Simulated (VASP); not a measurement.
Consider the following.

```yaml
crystal:
  lattice:
    - [1.66026, 0.95855, 7.05689]
    - [-1.66026, 0.95855, 7.05689]
    - [0.00000, -1.91710, 7.05689]
  atoms:
    - { symbol: Mo, position: [0.66677, 0.66677, 0.66677] }
    - { symbol: Se, position: [0.41235, 0.41235, 0.41235] }
    - { symbol: Se, position: [0.25456, 0.25456, 0.25456] }
```

Computed with PBE GGA, VASP's PBE PAW potentials (set 64) (plane waves; VASP). Run with 400 eV cut-off, 6×6×6 Γ-centred mesh, Gaussian smearing of 0.050 eV, potentials Mo_sv Se.

Without a dispersion term in the relaxation, distances and binding between the weakly bound layers, chains or molecules are unreliable, and so is what depends on them.

Q: What does the run give for the energy per atom (σ→0)?

A: 
```yaml
energy per atom (σ→0): -6.661 eV/atom
```

The structure comes from a computed database's MoSe2 entry (R3m); how it stands against other phases isn't given here. It was relaxed first.
